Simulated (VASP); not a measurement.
# YS in VASP: a series of runs

The runs below take YS through single point, with PBE.

All numbers are computed with VASP 6.6.1; they aren't measurements. Logs are shortened: lines on timing, memory, paths and dates and some standing lists are left out, and cuts for length are marked.

## Step 1: The cell of the first run

Symmetry: P4mm, No. 99, tetragonal system. Conventional cell: a = 3.409 Å, b = 3.409 Å, c = 3.409 Å, α = 90.00°, β = 90.00°, γ = 90.00°. Within 3.8 Å of Y (site symmetry 4mm) lie 8 S at 2.91 to 3.00 Å and 6 Y at 3.41 Å. S (site symmetry 4mm) has 8 Y at 2.91 to 3.00 Å and 6 S at 3.41 Å within 3.8 Å.

## Step 2: Single point, PBE (atom 1 (Y) moved 0.08 Å along y)

Input file INCAR:

```
ALGO = Normal
EDIFF = 1E-6
ENCUT = 500
GGA = PE
GGA_COMPAT = False
ISIF = 2
ISMEAR = 0
LASPH = True
LCHARG = False
LREAL = False
LWAVE = False
NBANDS = 16
NELM = 120
PREC = Accurate
SIGMA = 0.05
```

Input file KPOINTS:

```
k-points
0
Gamma
  10 10 10
```

Input file POSCAR:

```
YS
1.0
    3.4088832752      0.0000000000      0.0000000000
    0.0000000000      3.4088832752      0.0000000000
    0.0000000000      0.0000000000      3.4088832752
Y S
1 1
Direct
    0.0000000000      0.0234680960      0.0000000000
    0.5000000000      0.5000000000      0.5000000000
```

Potentials or basis: VASP PAW PBE potentials, release 64 (Y_sv, S).

Command:

```
$ cat potpaw_PBE.64/Y_sv/POTCAR potpaw_PBE.64/S/POTCAR > POTCAR
$ mpirun -np 1 vasp_std > vasp.out
```

OUTCAR:

```text
EDIFF = 1E-6
   ENCUT = 500
   GGA = PE
   ISIF = 2
   ISMEAR = 0
   LASPH = True
   LREAL = False
   NELM = 120
   PREC = Accurate

 ion  position               nearest neighbor table
   1  0.000  0.023  0.000-   2 2.91   2 2.91   2 2.91   2 2.91   2 3.00   2 3.00   2 3.00   2 3.00

   2  0.500  0.500  0.500-   1 2.91   1 2.91   1 2.91   1 2.91   1 3.00   1 3.00   1 3.00   1 3.00

  LATTYP: Found a simple cubic cell.
 ALAT       =     3.4088832752

  Lattice vectors:

 A1 = (   3.4088832752,   0.0000000000,   0.0000000000)
 A2 = (   0.0000000000,   3.4088832752,   0.0000000000)
 A3 = (   0.0000000000,   0.0000000000,   3.4088832752)

Analysis of symmetry for initial positions (statically):
=====================================================================
 Subroutine PRICEL returns:
 Original cell was already a primitive cell.

 Routine SETGRP: Setting up the symmetry group for a
 simple cubic supercell.

 Subroutine GETGRP returns: Found  8 space group operations
 (whereof  8 operations were pure point group operations)
 out of a pool of 48 trial point group operations.

The static configuration has the point symmetry C_4v.

Analysis of symmetry for dynamics (positions and initial velocities):
=====================================================================
 Subroutine PRICEL returns:
 Original cell was already a primitive cell.

 Routine SETGRP: Setting up the symmetry group for a
 simple cubic supercell.

 Subroutine GETGRP returns: Found  8 space group operations
 (whereof  8 operations were pure point group operations)
 out of a pool of 48 trial point group operations.

The dynamic configuration has the point symmetry C_4v.

 Subroutine INISYM returns: Found  8 space group operations
 (whereof  8 operations are pure point group operations),
 and found     1 'primitive' translations

----------------------------------------------------------------------------------------

                                     Primitive cell

  volume of cell :      39.6129

  direct lattice vectors                    reciprocal lattice vectors
     3.408883275  0.000000000  0.000000000     0.293351200  0.000000000  0.000000000
     0.000000000  3.408883275  0.000000000     0.000000000  0.293351200  0.000000000
     0.000000000  0.000000000  3.408883275     0.000000000  0.000000000  0.293351200

  length of vectors
     3.408883275  3.408883275  3.408883275     0.293351200  0.293351200  0.293351200

  position of ions in fractional coordinates (direct lattice)
     0.000000000  0.023468096  0.000000000
     0.500000000  0.500000000  0.500000000

  ion indices of the primitive-cell ions
   primitive index   ion index
                 1           1
                 2           2

----------------------------------------------------------------------------------------

 KPOINTS: k-points

Automatic generation of k-mesh.
 Grid dimensions read from file:
 generate k-points for:   10   10   10

 Generating k-lattice:

  Cartesian coordinates                     Fractional coordinates (reciprocal lattice)
     0.029335120  0.000000000  0.000000000     0.100000000  0.000000000  0.000000000
     0.000000000  0.029335120  0.000000000     0.000000000  0.100000000  0.000000000
     0.000000000  0.000000000  0.029335120     0.000000000  0.000000000  0.100000000

  Length of vectors
     0.029335120  0.029335120  0.029335120

  Shift w.r.t. Gamma in fractional coordinates (k-lattice)
     0.000000000  0.000000000  0.000000000

 Subroutine IBZKPT returns following result:
 ===========================================

 Found    126 irreducible k-points:

 Following reciprocal coordinates:
            Coordinates               Weight
  0.000000  0.000000  0.000000      1.000000
  0.100000  0.000000  0.000000      4.000000
  0.000000  0.100000  0.000000      2.000000
  0.200000  0.000000  0.000000      4.000000
  0.000000  0.200000  0.000000      2.000000
  0.300000  0.000000  0.000000      4.000000
[... 16 lines left out ...]
  0.500000  0.100000  0.000000      4.000000
  0.000000  0.500000  0.100000      4.000000
 [... further k-points ...]
   k-points           NKPTS =    126   k-points in BZ     NKDIM =    126   number of bands    NBANDS=     16
   number of dos      NEDOS =    301   number of ions     NIONS =      2
   total plane-waves  NPLWV =  21952
   dimension x,y,z NGX =    28 NGY =   28 NGZ =   28
   dimension x,y,z NGXF=    56 NGYF=   56 NGZF=   56
   ions per type =               1   1
   NGX,Y,Z   is equivalent  to a cutoff of  13.66, 13.66, 13.66 a.u.
   NGXF,Y,Z  is equivalent  to a cutoff of  27.31, 27.31, 27.31 a.u.
 SYSTEM =  unknown system
   PREC   = accura    normal or accurate (medium, high low for compatibility)
   ISTART =      0    job   : 0-new  1-cont  2-samecut
   ICHARG =      2    charge: 1-file 2-atom 10-const
   ISPIN  =      1    spin polarized calculation?
   LNONCOLLINEAR =      F non collinear calculations
   LSORBIT =      F    spin-orbit coupling
   LASPH  =      T    aspherical Exc in radial PAW
   ENCUT  =  500.0 eV  36.75 Ry    6.06 a.u.   6.22  6.22  6.22*2*pi/ulx,y,z
   NELM   =    120;   NELMIN=  2; NELMDL= -5     # of ELM steps
   EDIFF  = 0.1E-05   stopping-criterion for ELM
   LREAL  =      F    real-space projection
[... 7 lines left out ...]
   TEBEG  =    0.0;   TEEND  =   0.0 temperature during run
   PSTRESS=    0.0 pullay stress
   NELECT =      17.0000    total number of electrons
   NUPDOWN=      -1.0000    fix difference up-down
   EMIN   =  10.00;   EMAX   =-10.00  energy-range for DOS
   EFERMI =   0.00;   METHOD = LEGACY
   ISMEAR =     0;   SIGMA  =   0.05  broadening in eV -4-tet -1-fermi 0-gaus
   EFERMI_NEDOS =   21; number of points for ismear=-14 and -15
   IALGO  =     38    algorithm
   IMIX   =      4    mixing-type and parameters
     AMIX     =   0.40;   BMIX     =  1.00
     AMIX_MAG =   1.60;   BMIX_MAG =  1.00
  volume/ion in A,a.u.               =      19.81       133.66
  Fermi-wavevector in a.u.,A,eV,Ry     =   1.234845  2.333518 20.746727  1.524841
  Thomas-Fermi vector in A             =   2.369518
   LORBIT       =      0    0 simple, 1 ext, 2 COOP (PROOUT), +10 PAW based schemes
   GGA     = PE    functional components
   LHFCALC =     F    Hartree Fock is set to
   AEXX    =    0.0000 exact exchange contribution
   IVDW    =     0    specifies the selected vdW correction
   LEPSILON=     F    determine dielectric tensor
   LRPA    =     F    only Hartree local field effects (RPA)
 non-spin polarized calculation
 Gauss-broadening in eV      SIGMA  =   0.05
  energy-cutoff  :      500.00
  volume of cell :       39.61
 maximum number of plane-waves:      1024
 NGX is ok and might be reduce to    28
   NGX = 13   NGY = 13   NGZ = 13

 number of electron      17.0000001 magnetization

 Free energy of the ion-electron system (eV)
  ---------------------------------------------------
  ext. energy  EPLUGINS =         0.00000000
  ---------------------------------------------------
  free energy    TOTEN  =       -13.84813310 eV

  energy without entropy =      -13.84568668  energy(sigma->0) =      -13.84690989

 E-fermi :   6.8468     XC(G=0): -10.8087

 val. band max:        6.8447639893   @ k =   0.1000   0.4000   0.3000
 cond. band min:       6.8739858727   @ k =   0.2000   0.2000   0.1000
 fundamental gap:      0.0292218835
 Fermi energy:         6.8468486584

 k-point     1 :       0.0000    0.0000    0.0000
  band No.  band energies     occupation
      1     -36.2421      2.00000
      2     -16.0522      2.00000
      3     -16.0522      2.00000
      4     -16.0521      2.00000
      5      -7.8655      2.00000
      6       4.2219      2.00000
[... 8 lines left out ...]
     15      16.0545      0.00000
     16      16.1273      0.00000

 k-point     2 :       0.1000    0.0000    0.0000
  band No.  band energies     occupation
      1     -36.2379      2.00000
      2     -16.1139      2.00000
      3     -16.0468      2.00000
      4     -16.0465      2.00000
      5      -7.7645      2.00000
      6       3.4545      2.00000
[... 8 lines left out ...]
     15      15.3974      0.00000
     16      16.3504      0.00000

 k-point     3 :       0.0000    0.1000    0.0000
  band No.  band energies     occupation
      1     -36.2379      2.00000
      2     -16.1134      2.00000
      3     -16.0468      2.00000
      4     -16.0468      2.00000
      5      -7.7649      2.00000
      6       3.4331      2.00000
[... 8 lines left out ...]
     15      15.4530      0.00000
     16      16.2885      0.00000

 k-point     4 :       0.2000    0.0000    0.0000
  band No.  band energies     occupation
      1     -36.2268      2.00000
      2     -16.2704      2.00000
      3     -16.0326      2.00000
      4     -16.0323      2.00000
      5      -7.4907      2.00000
      6       2.1825      2.00000
[... 8 lines left out ...]
     15      14.0873      0.00000
     16      17.0172      0.00000

 k-point     5 :       0.0000    0.2000    0.0000
  band No.  band energies     occupation
      1     -36.2268      2.00000
      2     -16.2694      2.00000
      3     -16.0327      2.00000
      4     -16.0327      2.00000
      5      -7.4921      2.00000
      6       2.1759      2.00000
[... 8 lines left out ...]
     15      14.1318      0.00000
     16      16.9325      0.00000

 k-point     6 :       0.3000    0.0000    0.0000
  band No.  band energies     occupation
      1     -36.2131      2.00000
      2     -16.4557      2.00000
      3     -16.0149      2.00000
      4     -16.0147      2.00000
      5      -7.1253      2.00000
      6       1.0238      2.00000
[... 8 lines left out ...]
     15      12.8414      0.00000
     16      16.4061      0.00000

 k-point     7 :       0.0000    0.3000    0.0000
  band No.  band energies     occupation
      1     -36.2131      2.00000
      2     -16.4541      2.00000
      3     -16.0151      2.00000
      4     -16.0151      2.00000
      5      -7.1280      2.00000
      6       1.0216      2.00000
[... 8 lines left out ...]
     15      12.8390      0.00000
     16      16.3925      0.00000

 k-point     8 :       0.4000    0.0000    0.0000
  band No.  band energies     occupation
      1     -36.2020      2.00000
      2     -16.5997      2.00000
      3     -16.0006      2.00000
      4     -16.0004      2.00000
      5      -6.7969      2.00000
      6       0.2002      2.00000
[... 8 lines left out ...]
     15      12.1720      0.00000
     16      15.2478      0.00000

 k-point     9 :       0.0000    0.4000    0.0000
  band No.  band energies     occupation
      1     -36.2020      2.00000
      2     -16.5976      2.00000
      3     -16.0009      2.00000
      4     -16.0009      2.00000
      5      -6.8006      2.00000
      6       0.1997      2.00000
[... 8 lines left out ...]
     15      11.8810      0.00000
     16      15.2365      0.00000
[... 172 lines left out ...]
 k-point    19 :       0.1000    0.0000    0.3000
  band No.  band energies     occupation
      1     -36.2090      2.00000
      2     -16.4452      2.00000
      3     -16.0693      2.00000
      4     -16.0097      2.00000
      5      -7.0821      2.00000
      6       1.1080      2.00000
[... 8 lines left out ...]
     15      13.2738      0.00000
     16      15.7569      0.00000

 k-point    20 :       0.4000    0.1000    0.0000
  band No.  band energies     occupation
      1     -36.1979      2.00000
      2     -16.5871      2.00000
      3     -16.0525      2.00000
      4     -15.9959      2.00000
      5      -6.7831      2.00000
      6       0.3272      2.00000
[... 8 lines left out ...]
     15      12.9503      0.00000
     16      14.7037      0.00000

 k-point    21 :       0.0000    0.4000    0.1000
  band No.  band energies     occupation
      1     -36.1980      2.00000
      2     -16.5850      2.00000
      3     -16.0532      2.00000
      4     -15.9961      2.00000
      5      -6.7864      2.00000
      6       0.3266      2.00000
[... 8 lines left out ...]
     15      12.7268      0.00000
     16      14.6780      0.00000

 k-point    22 :       0.1000    0.0000    0.4000
  band No.  band energies     occupation
      1     -36.1979      2.00000
      2     -16.5870      2.00000
      3     -16.0529      2.00000
      4     -15.9956      2.00000
      5      -6.7837      2.00000
      6       0.3275      2.00000
[... 8 lines left out ...]
     15      12.7691      0.00000
     16      14.6576      0.00000

 k-point    23 :       0.5000    0.1000    0.0000
  band No.  band energies     occupation
      1     -36.1937      2.00000
      2     -16.6400      2.00000
      3     -16.0462      2.00000
      4     -15.9904      2.00000
      5      -6.6601      2.00000
      6       0.0407      2.00000
[... 8 lines left out ...]
     15      13.0285      0.00000
     16      14.0326      0.00000

 k-point    24 :       0.0000    0.5000    0.1000
  band No.  band energies     occupation
      1     -36.1938      2.00000
      2     -16.6378      2.00000
      3     -16.0469      2.00000
      4     -15.9907      2.00000
      5      -6.6638      2.00000
      6       0.0405      2.00000
[... 8 lines left out ...]
     15      12.8436      0.00000
     16      14.0378      0.00000

 [... further k-points ...]

------------------------ aborting loop because EDIFF is reached ----------------------------------------

  FORCE on cell =-STRESS in cart. coord.  units (eV):
  Direction    XX          YY          ZZ          XY          YZ          ZX
  --------------------------------------------------------------------------------------
  -------------------------------------------------------------------------------------
  Total        0.0066699     -0.0072147      0.0066699      0.0000000     -0.0000000     -0.0000000
  in kB        0.2697682     -0.2918054      0.2697682      0.0000000     -0.0000000     -0.0000000
  external PRESSURE =       0.0825770 kB  Pullay stress =       0.0000000 kB

 VOLUME and BASIS-vectors are now :
 -----------------------------------------------------------------------------
  energy-cutoff  :      500.00
  volume of cell :       39.61
      direct lattice vectors                 reciprocal lattice vectors
     3.408883275  0.000000000  0.000000000     0.293351200  0.000000000  0.000000000
     0.000000000  3.408883275  0.000000000     0.000000000  0.293351200  0.000000000
     0.000000000  0.000000000  3.408883275     0.000000000  0.000000000  0.293351200

 POSITION                                       TOTAL-FORCE (eV/Angst)
 -----------------------------------------------------------------------------------
      0.00000      0.08000      0.00000        -0.000000     -0.210536      0.000000
      1.70444      1.70444      1.70444         0.000000      0.210536     -0.000000
 -----------------------------------------------------------------------------------
    total drift:                               -0.000000      0.000039      0.000000

  FREE ENERGIE OF THE ION-ELECTRON SYSTEM (eV)
  ---------------------------------------------------
  free  energy   TOTEN  =       -13.8481330986 eV

  energy  without entropy=      -13.8456866834  energy(sigma->0) =      -13.84690989
```

It took 69 s on 1 thread of Intel Xeon (Emerald Rapids), shared host; peak memory 0.23 GiB.

What came out:

```yaml
Free_energy: -13.8481 eV
Pressure: 0.0 GPa
Largest_force: 0.211 eV/Å
Band_gap_on_the_k_mesh: zero (an odd number of electrons rules out a gap without spin polarisation)
```

Forces in eV/Å, atoms in the order of the input:
```
Y    0.000 -0.211  0.000
S    0.000  0.211  0.000
```

Levels at points of the mesh, in eV from the Fermi level:
```tsv
k point	band 5	band 6	band 7	band 8	band 9	band 10	band 11	band 12	band 13	band 14
(0.00, 0.00, 0.00)	-14.71	-2.62	-2.54	-2.54	-1.50	-1.38	1.87	3.74	3.77	3.77
(0.50, 0.00, 0.00)	-13.51	-6.95	-3.19	-3.16	-0.29	4.14	4.29	4.39	4.79	5.04
(0.00, 0.50, 0.00)	-13.51	-6.95	-3.18	-3.18	-0.29	4.17	4.39	4.67	4.85	5.01
(0.50, 0.50, 0.00)	-13.52	-5.06	-5.05	-1.94	-1.17	1.52	1.60	1.63	5.76	6.99
(0.50, 0.00, 0.50)	-13.53	-5.05	-5.05	-1.93	-1.18	1.56	1.61	1.61	5.76	7.00
(0.50, 0.50, 0.50)	-12.70	-6.12	-6.12	-6.12	3.80	3.80	3.86	5.83	5.87	5.87
```

Caveat: the cell differs from its parent crystal (atom 1 (Y) moved 0.08 Å along y); an odd number of electrons without spin polarisation forces a metal; a magnetic or distorted state may lie lower.

(Continued in part 2 of 2.)

The gap in the log of VASP goes by the Fermi energy; the results here count the filled bands.